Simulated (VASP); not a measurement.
These are PBE GGA, VASP's PBE PAW potentials (set 64) (plane waves; VASP) values and carry that method's errors.

The input files of a VASP run:

### POSCAR
```
Ni3Al
1
    3.4942697079     0.0000000000     0.0000000000
    0.0000000000     3.4942697079     0.0000000000
    0.0000000000     0.0000000000     3.4942697079
Al Ni
1 3
Direct
  0.0000000000   0.0000000000   0.0000000000
  0.0000000000   0.5000000000   0.5000000000
  0.5000000000   0.0000000000   0.5000000000
  0.5000000000   0.5000000000   0.0000000000
```

### INCAR
```
MAGMOM  =  -0.0 0.3 0.3 0.3
ISMEAR  =  1   ! Methfessel-Paxton
ALGO  =  Normal   ! blocked Davidson
ISPIN  =  2   ! spin-polarised
ISIF  =  2   ! forces and stress, cell fixed
LASPH  =  .TRUE.   ! aspherical one-centre terms
LWAVE  =  .FALSE.
EDIFF  =  1E-7   ! SCF stop (eV)
SYSTEM  =  Ni3Al
PREC  =  Accurate
SIGMA  =  0.1
LORBIT  =  10
GGA  =  PE   ! PBE
ENCUT  =  520
LREAL  =  .FALSE.
NELM  =  100   ! most electronic steps
LCHARG  =  .FALSE.
LMAXMIX  =  4
```

KPOINTS:
```
Automatic mesh
0
G
 9 9 9
0 0 0
```

POTCAR, in this order: Al Ni (PBE.64 set). Program: vasp_std.

Output

File OSZICAR:
```
       N       E                     dE             d eps       ncg     rms          rms(c)
DAV:   1     0.193667369196E+03    0.19367E+03   -0.14649E+04  2824   0.213E+03
DAV:   2    -0.154813443306E+02   -0.20915E+03   -0.20207E+03  2816   0.375E+02
DAV:   3    -0.258720236584E+02   -0.10391E+02   -0.96611E+01  2980   0.112E+02
DAV:   4    -0.260934053324E+02   -0.22138E+00   -0.21993E+00  3244   0.150E+01
DAV:   5    -0.261006338980E+02   -0.72286E-02   -0.72256E-02  3392   0.256E+00    0.203E+01
DAV:   6    -0.265194910544E+02   -0.41886E+00   -0.72596E+01  3148   0.141E+02    0.199E+01
DAV:   7    -0.218405001956E+02    0.46790E+01   -0.20042E+01  3080   0.747E+01    0.275E+00
DAV:   8    -0.218123708321E+02    0.28129E-01   -0.42909E-01  3032   0.588E+00    0.154E+00
DAV:   9    -0.217870696093E+02    0.25301E-01   -0.47948E-02  3624   0.324E+00    0.624E-01
DAV:  10    -0.217877779714E+02   -0.70836E-03   -0.19615E-03  3268   0.542E-01    0.566E-01
DAV:  11    -0.217896412471E+02   -0.18633E-02   -0.78637E-04  3572   0.469E-01    0.617E-01
DAV:  12    -0.217870771876E+02    0.25641E-02   -0.10637E-03  3384   0.649E-01    0.582E-01
DAV:  13    -0.217897190266E+02   -0.26418E-02   -0.12094E-01  3368   0.644E+00    0.600E-01
DAV:  14    -0.217893953616E+02    0.32366E-03   -0.11107E-02  3264   0.208E+00    0.692E-01
DAV:  15    -0.217887151835E+02    0.68018E-03   -0.15413E-01  3376   0.738E+00    0.302E-01
DAV:  16    -0.217921841463E+02   -0.34690E-02   -0.11739E-02  3100   0.188E+00    0.515E-01
DAV:  17    -0.217899387353E+02    0.22454E-02   -0.10526E-03  3500   0.534E-01    0.575E-01
DAV:  18    -0.217867877618E+02    0.31510E-02   -0.17867E-03  3404   0.722E-01    0.524E-01
DAV:  19    -0.217811620434E+02    0.56257E-02   -0.26791E-02  3360   0.298E+00    0.144E-01
DAV:  20    -0.217827164991E+02   -0.15545E-02   -0.29574E-03  3100   0.693E-01    0.225E-01
DAV:  21    -0.217824836312E+02    0.23287E-03   -0.23966E-04  3176   0.292E-01    0.170E-01
DAV:  22    -0.217824091166E+02    0.74515E-04   -0.29418E-05  3372   0.752E-02    0.155E-01
DAV:  23    -0.217828584027E+02   -0.44929E-03   -0.33127E-04  3332   0.335E-01    0.224E-01
DAV:  24    -0.217831907412E+02   -0.33234E-03   -0.14144E-04  3420   0.180E-01    0.268E-01
DAV:  25    -0.217822930488E+02    0.89769E-03   -0.11337E-03  3320   0.645E-01    0.143E-01
DAV:  26    -0.217820341700E+02    0.25888E-03   -0.59886E-04  3432   0.402E-01    0.541E-02
DAV:  27    -0.217820283887E+02    0.57814E-05   -0.45735E-04  3416   0.359E-01    0.437E-02
DAV:  28    -0.217820534427E+02   -0.25054E-04   -0.50916E-04  3340   0.445E-01    0.510E-02
DAV:  29    -0.217820419210E+02    0.11522E-04   -0.28930E-05  3260   0.109E-01    0.359E-02
DAV:  30    -0.217820335888E+02    0.83322E-05   -0.50205E-06  3780   0.447E-02    0.264E-02
DAV:  31    -0.217820256541E+02    0.79347E-05   -0.91679E-06  3428   0.531E-02    0.144E-02
DAV:  32    -0.217820235493E+02    0.21048E-05   -0.25293E-05  3364   0.883E-02    0.895E-03
DAV:  33    -0.217820246473E+02   -0.10980E-05   -0.22917E-06  2852   0.222E-02    0.864E-03
DAV:  34    -0.217820235741E+02    0.10732E-05   -0.17545E-06  3188   0.241E-02    0.393E-03
DAV:  35    -0.217820233928E+02    0.18129E-06   -0.45594E-07  2516   0.113E-02    0.116E-03
DAV:  36    -0.217820235307E+02   -0.13788E-06   -0.30466E-07  2200   0.109E-02    0.282E-03
DAV:  37    -0.217820233951E+02    0.13565E-06   -0.33123E-07  2320   0.119E-02    0.650E-04
DAV:  38    -0.217820234062E+02   -0.11084E-07   -0.21734E-08  1436   0.221E-03
   1 F= -.21782023E+02 E0= -.21782144E+02  d E =0.363043E-03  mag=     0.0000
```

OUTCAR:
```
------------------------ aborting loop because EDIFF is reached ----------------------------------------
  FORCE on cell =-STRESS in cart. coord.  units (eV):
  Direction    XX          YY          ZZ          XY          YZ          ZX
  --------------------------------------------------------------------------------------
  Total        3.3264401      3.3264401      3.3264401     -0.0000000     -0.0000000     -0.0000000
  in kB      124.9168488    124.9168488    124.9168488     -0.0000000     -0.0000000     -0.0000000
  external PRESSURE =     124.9168488 kB  Pullay stress =       0.0000000 kB
  volume of cell :       42.66
      direct lattice vectors                 reciprocal lattice vectors
     3.494269708  0.000000000  0.000000000     0.286182832  0.000000000  0.000000000
     0.000000000  3.494269708  0.000000000     0.000000000  0.286182832  0.000000000
     0.000000000  0.000000000  3.494269708     0.000000000  0.000000000  0.286182832
 POSITION                                       TOTAL-FORCE (eV/Angst)
 -----------------------------------------------------------------------------------
      0.00000      0.00000      0.00000         0.000000      0.000000      0.000000
      0.00000      1.74713      1.74713         0.000000      0.000000      0.000000
      1.74713      0.00000      1.74713         0.000000      0.000000      0.000000
      1.74713      1.74713      0.00000         0.000000      0.000000      0.000000
 -----------------------------------------------------------------------------------
    total drift:                                0.000000      0.000000      0.000000
  FREE ENERGIE OF THE ION-ELECTRON SYSTEM (eV)
  ---------------------------------------------------
  free  energy   TOTEN  =       -21.7820234062 eV

  energy  without entropy=      -21.7823864494  energy(sigma->0) =      -21.78214442

 total charge

# of ion       s       p       d       tot
------------------------------------------
    1        0.415   0.417   0.000   0.832
    2        0.518   0.567   8.412   9.497
    3        0.518   0.567   8.412   9.497
    4        0.518   0.567   8.412   9.497
--------------------------------------------------
tot          1.969   2.119  25.235  29.323

 magnetization (x)

# of ion       s       p       d       tot
------------------------------------------
    1       -0.000  -0.000   0.000  -0.000
    2       -0.000  -0.000   0.000   0.000
    3       -0.000  -0.000   0.000   0.000
    4       -0.000  -0.000   0.000   0.000
--------------------------------------------------
tot         -0.000  -0.000   0.000   0.000
```
(Selected blocks of OUTCAR.)

The compound is Ni3Al in the L1_2 structure. This cell is one point of a volume scan, at 0.94 of the reference volume. The run started ferromagnetic, with 0.3 μB on each Ni, but lost its moment on the way and converged on a non-magnetic state. Ni3Al is a weak itinerant ferromagnet at ambient pressure, so a ferromagnetic state may lie lower in PBE at this volume too. This one run doesn't show that the compression quenches the moment.
